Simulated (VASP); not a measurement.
# HfAl₃₁N₃₁: excited state by fixed occupations

HfAl₃₁N₃₁, defect, 63 atoms in the cell. PBE, excited states by fixed occupations; PAW potentials Al, N, Hf_pv (PBE set).

Electron moved: highest filled to lowest empty minority-spin level, shared evenly among levels of one energy; Spin moment (muB): 2.

## Input

INCAR.step1:
```
PREC     = Accurate       # precision mode
ENCUT    = 450            # plane-wave cutoff, eV
EDIFF    = 1E-6           # SCF threshold, eV
NELM     = 200            # most SCF steps
ALGO     = Normal         # electronic algorithm
ISMEAR   = 0              # smearing method
SIGMA    = 0.01           # smearing width, eV
LREAL    = Auto         
LASPH    = T              # aspherical terms in the spheres
LMAXMIX  = 4              # l up to which the mixer works
LORBIT   = 11             # projections on sites
LWAVE    = T              # write WAVECAR
LCHARG   = F              # write CHGCAR
GGA      = PE             # functional
ISYM     = 0            
ISPIN    = 2              # spin polarisation
MAGMOM   = 0.0317 0.0317 0.0317 0.0317 0.0317 0.0317 0.0317 0.0317 0.0317 0.0317 0.0317 0.0317 0.0317 0.0317 0.0317 0.0317 0.0317 0.0317 0.0317 0.0317 0.0317 0.0317 0.0317 0.0317 0.0317 0.0317 0.0317 0.0317 0.0317 0.0317 0.0317 0.0317 0.0317 0.0317 0.0317 0.0317 0.0317 0.0317 0.0317 0.0317 0.0317 0.0317 0.0317 0.0317 0.0317 0.0317 0.0317 0.0317 0.0317 0.0317 0.0317 0.0317 0.0317 0.0317 0.0317 0.0317 0.0317 0.0317 0.0317 0.0317 0.0317 0.0317 0.0317 # initial moments
NBANDS   = 153            # bands
IBRION   = 2              # ionic algorithm
NSW      = 80             # ionic steps
EDIFFG   = -0.01          # ionic threshold
NUPDOWN  = 2              # fixed moment
```

INCAR.step2, as INCAR.step1 but for:
```
- EDIFF = 1E-6
- ALGO = Normal
- ISMEAR = 0
- NBANDS = 153
- IBRION = 2
- NSW = 80
- EDIFFG = -0.01
- NUPDOWN = 2
+ EDIFF = 1E-5
+ ALGO = All
+ ISMEAR = -2
+ NBANDS = 156
+ ISTART = 1
+ LDIAG = F
+ FERWE = 130*1 26*0
+ FERDO = 127*1 1*0 2*0.5 26*0
```

INCAR.step3, as INCAR.step2 but for:
```
+ IBRION = 2
+ NSW = 40
+ EDIFFG = -0.03
+ POTIM = 0.2
```

INCAR.step4, as INCAR.step3 but for:
```
- EDIFF = 1E-5
- ALGO = All
- ISMEAR = -2
- LWAVE = T
- NBANDS = 156
- ISTART = 1
- LDIAG = F
- IBRION = 2
- NSW = 40
- EDIFFG = -0.03
- POTIM = 0.2
- FERWE = 130*1 26*0
- FERDO = 127*1 1*0 2*0.5 26*0
+ EDIFF = 1E-6
+ ALGO = Normal
+ ISMEAR = 0
+ LWAVE = F
+ NBANDS = 153
+ NUPDOWN = 2
```

KPOINTS:
```
k-points
0
Gamma
  1 1 1
```

POSCAR.step1:
```
HfAl31N31
1.0
    8.8000000000      0.0000000000      0.0000000000
    0.0000000000      8.8000000000      0.0000000000
    0.0000000000      0.0000000000      8.8000000000
Al N Hf
31 31 1
Direct
   -0.0003523500      0.2484179100      0.2493452000
    0.2516308900      0.0003722200      0.2508330900
    0.2508012500      0.2499891500     -0.0002327300
    0.0001354400      0.0007628400      0.5005203000
    0.0005590600      0.2501751600      0.7491250800
    0.2497027300     -0.0010698300      0.7511416600
    0.2476113100      0.2497524300      0.5027127400
   -0.0003881100      0.4987104700     -0.0000204000
    0.0014652000      0.7498176700      0.2506969900
    0.2501135800      0.4995762800      0.2535798700
    0.2500808500      0.7493895900     -0.0005568000
    0.0004324700      0.5004650200      0.5008772900
    0.0001603900      0.7483731600      0.7506044600
    0.2496489100      0.4996748900      0.7483148700
    0.2493482700      0.7491740500      0.4999585600
    0.4983483900      0.0000575600      0.0001412900
    0.4987275400      0.2492901600      0.2490255100
    0.7510313800     -0.0028730300      0.2496098600
    0.7481130400      0.2495094600      0.0009622100
    0.4992834000      0.0001572600      0.4990400300
    0.5022039600      0.2510377200      0.7512809000
    0.7484907000     -0.0012512300      0.7512270000
    0.7497791300      0.2497069100      0.5003793000
    0.4985736600      0.5008782600      0.0000208200
    0.5005445900      0.7492379400      0.2505832200
    0.7491990000      0.5010845200      0.2512836900
    0.7510362300      0.7505868900      0.0007202500
    0.4969250800      0.5009487300      0.4996885900
    0.5001078900      0.7496776100      0.7484191600
    0.7493879200      0.5007483400      0.7516106500
    0.7492921300      0.7489727600      0.5016497300
    0.1239970800      0.1273564000      0.1250575600
    0.1239961300      0.3761185700      0.3769242600
    0.3733696100      0.1267715500      0.3746802200
    0.3766890100      0.3745676500      0.1232077400
    0.1255704200      0.1260529300      0.6273817800
    0.1269586300      0.3757900500      0.8747298800
    0.3744083500      0.1246649200      0.8740557600
    0.3746880100      0.3721084900      0.6252032600
    0.1249671200      0.6279157700      0.1258622100
    0.1244543000      0.8756417400      0.3736070800
    0.3743151200      0.6228777300      0.3766321100
    0.3756742500      0.8736641100      0.1249312600
    0.1260792800      0.6255626200      0.6254344100
    0.3740251800      0.6242758600      0.8751081300
    0.3760457400      0.8740581100      0.6237256800
    0.6263000300      0.1239428300      0.1262240500
    0.6252762000      0.3760011900      0.3769822500
    0.8757825700      0.1258818500      0.3739570100
    0.8742100200      0.3757317600      0.1267434800
    0.6265819300      0.1276325700      0.6253532800
    0.6252304400      0.3761434100      0.8750214900
    0.8749290100      0.1238098100      0.8761263900
    0.8737818200      0.3755821100      0.6233873000
    0.6262458400      0.6238309000      0.1259585000
    0.6231939400      0.8745002100      0.3763390300
    0.8740848300      0.6250763500      0.3744563300
    0.8723756500      0.8753500700      0.1254912000
    0.6237411700      0.6256519200      0.6240958000
    0.6238597800      0.8750077900      0.8742256600
    0.8776050400      0.6232330400      0.8758391400
    0.8761237600      0.8727508300      0.6230312700
    0.0006390800     -0.0005471700      0.0004358700
```

Commands (each step's output is kept before the next begins):
```
cat potpaw_PBE.64/Al/POTCAR potpaw_PBE.64/N/POTCAR potpaw_PBE.64/Hf_pv/POTCAR > POTCAR
cp INCAR.step1 INCAR
cp POSCAR.step1 POSCAR
mpirun -np 4 vasp_gam > vasp.out
cp CONTCAR POSCAR
cp INCAR.step2 INCAR
mpirun -np 4 vasp_gam > vasp.out
cp INCAR.step3 INCAR
mpirun -np 4 vasp_gam > vasp.out
cp CONTCAR POSCAR
rm WAVECAR CHG
cp INCAR.step4 INCAR
mpirun -np 4 vasp_gam > vasp.out
```

## Result

- Vertical excitation (eV): 2.72
- Zero-phonon line (eV): 2.31
- Vertical emission (eV): 1.83

Limits: The levels moved can belong to the host crystal rather than to the defect; other total spins weren't compared; the defect repeats every 8.8 Å, so neighbours still act on it; the other spin has levels only 0.3 eV apart, so lower excitations exist.

VASP 6.6.1 took 2507 s on 4 cores (Intel Xeon Platinum 8259CL @ 2.50GHz (Skylake/Cascade Lake)), a shared host.
